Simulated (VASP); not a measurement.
# GaBAs2 (P1) in VASP: single point with r2SCAN

Aim: the single point of GaBAs2 with r2SCAN.

Program: VASP 6.6.1. These are calculated values, not measurements. Logs are shortened: lines on timing, memory, paths and dates and some standing lists are left out, and cuts for length are marked.

### 1 The cell of the first run

The typed cell holds 4 atoms: a = 6.491 Å, b = 6.491 Å, c = 6.491 Å, α = 33.08°, β = 33.08°, γ = 33.08°.

### 2 Single point, r2SCAN

File POSCAR:

```
GaBAs2
1.0
    1.8475396873      1.0666775358      6.1299097898
   -1.8475396873      1.0666775358      6.1299097898
    0.0000000000     -2.1333550716      6.1299097898
B Ga As
1 1 2
Direct
    1.0027325001     -0.0106703582      0.0014237672
    0.4852283294      0.5115211340      0.4989316011
    0.3872243954      0.3768284076      0.3361681188
    0.8747865203      0.8680158944      0.9143223325
```

File INCAR.step1:

```
PREC = Accurate
ENCUT = 460
ISMEAR = -1
SIGMA = 0.086
LREAL = False
LASPH = True
NELM = 120
NBANDS = 21
GGA = PE
ALGO = Normal
EDIFF = 1E-5
LWAVE = True
LCHARG = False
GGA_COMPAT = False
```

File INCAR.step2:

```
PREC = Accurate
ENCUT = 460
EDIFF = 1E-6
ISMEAR = -1
SIGMA = 0.086
LREAL = False
LASPH = True
NELM = 120
ALGO = Normal
ISIF = 2
LWAVE = False
LCHARG = False
METAGGA = R2SCAN
LMIXTAU = True
NBANDS = 21
ISTART = 1
GGA_COMPAT = False
```

File KPOINTS:

```
regular mesh
0
Gamma
  4 4 4
```

Potentials or basis: VASP PAW PBE potentials, release 64 (B, Ga_d, As).

Started as:

```
> cat potpaw_PBE.64/B/POTCAR potpaw_PBE.64/Ga_d/POTCAR potpaw_PBE.64/As/POTCAR > POTCAR
> cp INCAR.step1 INCAR
> mpirun -np 1 vasp_std > vasp.out
> cp INCAR.step2 INCAR
> mpirun -np 1 vasp_std > vasp.out
```

OUTCAR:

```text
PREC = Accurate
   ENCUT = 460
   EDIFF = 1E-6
   ISMEAR = -1
   LREAL = False
   LASPH = True
   NELM = 120
   ISIF = 2
   METAGGA = R2SCAN
   ISTART = 1

 ion  position               nearest neighbor table
   1  0.003  0.989  0.001-   4 2.06   3 2.18   3 2.19   3 2.34
   2  0.485  0.512  0.499-   4 2.27   4 2.35   3 2.43   4 2.44
   3  0.387  0.377  0.336-   1 2.18   1 2.19   1 2.34   2 2.43
   4  0.875  0.868  0.914-   1 2.06   2 2.27   2 2.35   2 2.44

  LATTYP: Found a trigonal (rhomboedric) cell.
 ALAT       =     6.4905314029
 COS(alpha) =     0.8379470142

  Lattice vectors:

 A1 = (   1.8475396873,   1.0666775358,   6.1299097898)
 A2 = (  -1.8475396873,   1.0666775358,   6.1299097898)
 A3 = (   0.0000000000,  -2.1333550716,   6.1299097898)

Analysis of symmetry for initial positions (statically):
=====================================================================
 Subroutine PRICEL returns:
 Original cell was already a primitive cell.

 Routine SETGRP: Setting up the symmetry group for a
 trigonal (rhombohedral) supercell.

 Subroutine GETGRP returns: Found  1 space group operations
 (whereof  1 operations were pure point group operations)
 out of a pool of 12 trial point group operations.

The static configuration has the point symmetry C_1 .

Analysis of symmetry for dynamics (positions and initial velocities):
=====================================================================
 Subroutine PRICEL returns:
 Original cell was already a primitive cell.

 Routine SETGRP: Setting up the symmetry group for a
 trigonal (rhombohedral) supercell.

 Subroutine GETGRP returns: Found  1 space group operations
 (whereof  1 operations were pure point group operations)
 out of a pool of 12 trial point group operations.

The dynamic configuration has the point symmetry C_1 .

 Subroutine INISYM returns: Found  1 space group operations
 (whereof  1 operations are pure point group operations),
 and found     1 'primitive' translations

----------------------------------------------------------------------------------------

                                     Primitive cell

  volume of cell :      72.4823
[... 87 lines left out ...]
   ISPIN  =      1    spin polarized calculation?
   LNONCOLLINEAR =      F non collinear calculations
   LSORBIT =      F    spin-orbit coupling
   LASPH  =      T    aspherical Exc in radial PAW
   ENCUT  =  460.0 eV  33.81 Ry    5.81 a.u.  11.35 11.35 11.35*2*pi/ulx,y,z
   NELM   =    120;   NELMIN=  2; NELMDL=  0     # of ELM steps
   EDIFF  = 0.1E-05   stopping-criterion for ELM
   LREAL  =      F    real-space projection
   EDIFFG = 0.1E-04   stopping-criterion for IOM
   NSW    =      0    number of steps for IOM
   IBRION =     -1    ionic relax: 0-MD 1-quasi-New 2-CG
   NFREE  =      0    steps in history (QN), initial steepest desc. (CG)
   ISIF   =      2    stress and relaxation
   ISYM   =      2    0-nonsym 1-usesym 2-fastsym
   POTIM  = 0.5000    time-step for ionic-motion
   TEBEG  =    0.0;   TEEND  =   0.0 temperature during run
   PSTRESS=    0.0 pullay stress
   NELECT =      26.0000    total number of electrons
   NUPDOWN=      -1.0000    fix difference up-down
   EMIN   =  10.00;   EMAX   =-10.00  energy-range for DOS
   EFERMI =   0.00;   METHOD = LEGACY
   ISMEAR =    -1;   SIGMA  =   0.09  broadening in eV -4-tet -1-fermi 0-gaus
   EFERMI_NEDOS =   21; number of points for ismear=-14 and -15
   IALGO  =     38    algorithm
   IMIX   =      4    mixing-type and parameters
     AMIX     =   0.40;   BMIX     =  1.00
     AMIX_MAG =   1.60;   BMIX_MAG =  1.00
  volume/ion in A,a.u.               =      18.12       122.28
  Fermi-wavevector in a.u.,A,eV,Ry     =   1.163202  2.198133 18.409216  1.353039
  Thomas-Fermi vector in A             =   2.299755
   LORBIT       =      0    0 simple, 1 ext, 2 COOP (PROOUT), +10 PAW based schemes
   METAGGA = R2SCAN    functional components
   LHFCALC =     F    Hartree Fock is set to
   AEXX    =    0.0000 exact exchange contribution
   IVDW    =     0    specifies the selected vdW correction
   LEPSILON=     F    determine dielectric tensor
   LRPA    =     F    only Hartree local field effects (RPA)
 non-spin polarized calculation
  energy-cutoff  :      460.00
  volume of cell :       72.48
 maximum number of plane-waves:      1653
 NGX is ok and might be reduce to    48
   NGX = 23   NGY = 23   NGZ = 23

 number of electron      25.9999996 magnetization

 Free energy of the ion-electron system (eV)
  ---------------------------------------------------
  ext. energy  EPLUGINS =         0.00000000
  ---------------------------------------------------
  free energy    TOTEN  =       -48.09539949 eV

  energy without entropy =      -48.09137070  energy(sigma->0) =      -48.09338510

 E-fermi :   5.5163     XC(G=0): -10.6293

 val. band max:        5.3802059857   @ k =   0.0000   0.0000   0.0000
 cond. band min:       5.6918458871   @ k =   0.5000   0.5000   0.0000
 fundamental gap:      0.3116399014
 Fermi energy:         5.5163057440

 k-point     1 :       0.0000    0.0000    0.0000
  band No.  band energies     occupation
      1     -10.7251      2.00000
      2     -10.6739      2.00000
      3     -10.6474      2.00000
      4     -10.5497      2.00000
      5     -10.5476      2.00000
      6      -9.8306      2.00000
[... 565 lines left out ...]
     20      12.3265      0.00000
     21      12.6285      0.00000

 [... further k-points ...]

------------------------ aborting loop because EDIFF is reached ----------------------------------------

  FORCE on cell =-STRESS in cart. coord.  units (eV):
  Direction    XX          YY          ZZ          XY          YZ          ZX
  --------------------------------------------------------------------------------------
  -------------------------------------------------------------------------------------
  Total       -0.5406242      1.6014355     -0.0915722      0.5478494      0.6088466     -0.2841323
  in kB      -11.9501631     35.3987378     -2.0241461     12.1098719     13.4581769     -6.2805692
  external PRESSURE =       7.1414762 kB  Pullay stress =       0.0000000 kB

 VOLUME and BASIS-vectors are now :
 -----------------------------------------------------------------------------
  energy-cutoff  :      460.00
  volume of cell :       72.48
      direct lattice vectors                 reciprocal lattice vectors
     1.847539687  1.066677536  6.129909790     0.270630181  0.156248408  0.054378179
    -1.847539687  1.066677536  6.129909790    -0.270630181  0.156248408  0.054378179
     0.000000000 -2.133355072  6.129909790     0.000000000 -0.312496816  0.054378179

 POSITION                                       TOTAL-FORCE (eV/Angst)
 -----------------------------------------------------------------------------------
     -1.82278      1.05517      6.08998        -0.049009      0.703566      0.014600
     -0.04858     -0.00119      9.16839         0.581991     -1.120250     -0.002115
      0.01921      0.09783      6.74425         0.017330     -0.864662     -0.071131
      0.01251     -0.09157     16.28794        -0.550313      1.281345      0.058645
 -----------------------------------------------------------------------------------
    total drift:                                0.000523      0.000826      0.002681

  FREE ENERGIE OF THE ION-ELECTRON SYSTEM (eV)
  ---------------------------------------------------
  free  energy   TOTEN  =       -48.0953994870 eV

  energy  without entropy=      -48.0913707047  energy(sigma->0) =      -48.09338510
```

OUTCAR.step1:

```text
PREC = Accurate
   ENCUT = 460
   ISMEAR = -1
   LREAL = False
   LASPH = True
   NELM = 120
[... 804 lines left out ...]
     -0.04858     -0.00119      9.16839         0.556050     -1.112121     -0.140239
      0.01921      0.09783      6.74425         0.028038     -0.839186     -0.258308
      0.01251     -0.09157     16.28794        -0.531529      1.241223      0.278341
 -----------------------------------------------------------------------------------
    total drift:                                0.000157     -0.000011      0.000050

  FREE ENERGIE OF THE ION-ELECTRON SYSTEM (eV)
  ---------------------------------------------------
  free  energy   TOTEN  =       -18.4588076330 eV

  energy  without entropy=      -18.4503026424  energy(sigma->0) =      -18.45455514
```

OSZICAR.step1:

```text
N       E                     dE             d eps       ncg     rms          rms(c)
DAV:   1     0.149260121502E+03    0.14926E+03   -0.11290E+04  1577   0.142E+03
DAV:   2    -0.210319604931E+01   -0.15136E+03   -0.14380E+03  1644   0.354E+02
DAV:   3    -0.185399068299E+02   -0.16437E+02   -0.16180E+02  1842   0.888E+01
DAV:   4    -0.189712698585E+02   -0.43136E+00   -0.43025E+00  1791   0.149E+01
DAV:   5    -0.189779260254E+02   -0.66562E-02   -0.66547E-02  1804   0.180E+00    0.502E+00
DAV:   6    -0.185148105461E+02    0.46312E+00   -0.82929E-01  1977   0.986E+00    0.286E+00
DAV:   7    -0.184610798222E+02    0.53731E-01   -0.25568E-01  1735   0.253E+00    0.118E+00
DAV:   8    -0.184573249979E+02    0.37548E-02   -0.34514E-02  1820   0.112E+00    0.323E-01
DAV:   9    -0.184583180970E+02   -0.99310E-03   -0.30826E-03  1766   0.398E-01    0.120E-01
DAV:  10    -0.184586527961E+02   -0.33470E-03   -0.68915E-04  1722   0.143E-01    0.444E-02
DAV:  11    -0.184587905206E+02   -0.13772E-03   -0.17977E-04  1713   0.749E-02    0.195E-02
DAV:  12    -0.184588040300E+02   -0.13509E-04   -0.17390E-05  1680   0.231E-02    0.957E-03
DAV:  13    -0.184588076330E+02   -0.36030E-05   -0.76591E-06  1326   0.186E-02
   1 F= -.18458808E+02 E0= -.18454555E+02  d E =-.850499E-02
```

It took 8.4 min on 1 thread of Intel Xeon 8481C, shared host; peak memory 0.36 GiB.

What came out:

```
Free energy            : -48.0954 eV
Pressure               : 0.7 GPa
Largest force          : 1.396 eV/Å
Band gap on the k mesh : 0.31 eV (least direct gap 0.44 eV)
```

Forces in eV/Å, atoms in the order of the input:
```
B   -0.049  0.704  0.015
Ga   0.582 -1.120 -0.002
As   0.017 -0.865 -0.071
As  -0.550  1.281  0.059
```

Caveat: the k points lie up to 0.50 Å⁻¹ apart; the atoms stand as in a frame of molecular dynamics; semilocal functionals underestimate gaps, and a narrow one can read as zero; the PAW data sets were made with another functional, which shifts forces and pressure a little. A k mesh can miss the band edges.
